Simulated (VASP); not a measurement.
A convergence study with VASP on HgTe (zinc blende): a few settings are varied, all else stays as given below, so the limit is that of these other settings. The cell's lengths are 1 % over those of the tabulated start and one atom is moved, so it is off equilibrium.

```
CELL_PARAMETERS angstrom
      0.00000     3.26230     3.26230
      3.26230     0.00000     3.26230
      3.26230     3.26230     0.00000
ATOMIC_POSITIONS crystal
  Hg 0.00000 0.00000 0.00000
  Te 0.24071 0.25929 0.25929
```

All values below come from LDA (Ceperley-Alder, Perdew-Zunger), VASP's LDA PAW potentials (set 64) (plane waves; VASP). The last row used: LREAL = Auto, 600 eV cut-off, 6×6×6 Γ-centred mesh, Gaussian smearing of 0.050 eV, potentials Hg Te.

```json
[
 {"setting": "ENCUT = 300, LREAL = .FALSE., PREC = Normal", "E (eV/atom)": "[?]", "pressure (GPa)": "-1.69", "largest force (eV/Å)": "0.199", "plane waves": "869"},
 {"setting": "ENCUT = 400, LREAL = .FALSE., PREC = Normal", "E (eV/atom)": "-2.5039", "pressure (GPa)": "-1.44", "largest force (eV/Å)": "0.199", "plane waves": "1283"},
 {"setting": "ENCUT = 500, LREAL = .FALSE., PREC = Normal", "E (eV/atom)": "-2.5039", "pressure (GPa)": "-1.43", "largest force (eV/Å)": "0.199", "plane waves": "1807"},
 {"setting": "ENCUT = 600, LREAL = .FALSE., PREC = Normal", "E (eV/atom)": "-2.5039", "pressure (GPa)": "-1.41", "largest force (eV/Å)": "0.199", "plane waves": "2332"},
 {"setting": "ENCUT = 500, LREAL = .FALSE., PREC = Accurate", "E (eV/atom)": "-2.5039", "pressure (GPa)": "-1.43", "largest force (eV/Å)": "0.199", "plane waves": "1807"},
 {"setting": "ENCUT = 600, LREAL = .FALSE., PREC = Accurate", "E (eV/atom)": "-2.5039", "pressure (GPa)": "-1.41", "largest force (eV/Å)": "0.199", "plane waves": "2332"},
 {"setting": "ENCUT = 300, LREAL = Auto, PREC = Normal", "E (eV/atom)": "-2.5043", "pressure (GPa)": "-1.69", "largest force (eV/Å)": "0.203", "plane waves": "869"},
 {"setting": "ENCUT = 400, LREAL = Auto, PREC = Normal", "E (eV/atom)": "-2.5040", "pressure (GPa)": "-1.44", "largest force (eV/Å)": "0.202", "plane waves": "1283"},
 {"setting": "ENCUT = 500, LREAL = Auto, PREC = Normal", "E (eV/atom)": "-2.5049", "pressure (GPa)": "-1.40", "largest force (eV/Å)": "0.193", "plane waves": "1807"},
 {"setting": "ENCUT = 600, LREAL = Auto, PREC = Normal", "E (eV/atom)": "-2.5046", "pressure (GPa)": "-1.34", "largest force (eV/Å)": "0.201", "plane waves": "2332"},
 {"setting": "ENCUT = 300, LREAL = Auto, PREC = Accurate", "E (eV/atom)": "-2.5043", "pressure (GPa)": "-1.69", "largest force (eV/Å)": "0.199", "plane waves": "869"},
 {"setting": "ENCUT = 400, LREAL = Auto, PREC = Accurate", "E (eV/atom)": "-2.5043", "pressure (GPa)": "-1.44", "largest force (eV/Å)": "0.205", "plane waves": "1283"},
 {"setting": "ENCUT = 500, LREAL = Auto, PREC = Accurate", "E (eV/atom)": "-2.5045", "pressure (GPa)": "-1.43", "largest force (eV/Å)": "0.199", "plane waves": "1807"},
 {"setting": "ENCUT = 600, LREAL = Auto, PREC = Accurate", "E (eV/atom)": "-2.5043", "pressure (GPa)": "-1.41", "largest force (eV/Å)": "0.210", "plane waves": "2332"}
]
```

**Question.** Estimate the blank from the other rows. With LREAL = Auto, the real-space projection adds small errors that don't fall smoothly with the cut-off, so the rows with LREAL = .FALSE. are the better guide.

**Answer.** 
- ENCUT = 300, LREAL = .FALSE., PREC = Normal, E (eV/atom): -2.5036

Left out are rungs that failed or repeat a setting and relaxations that didn't move; long series are thinned to 24 rows.

The compound is HgTe in the zinc blende structure. The cell was not relaxed at this level, it is distorted from the ideal structure.
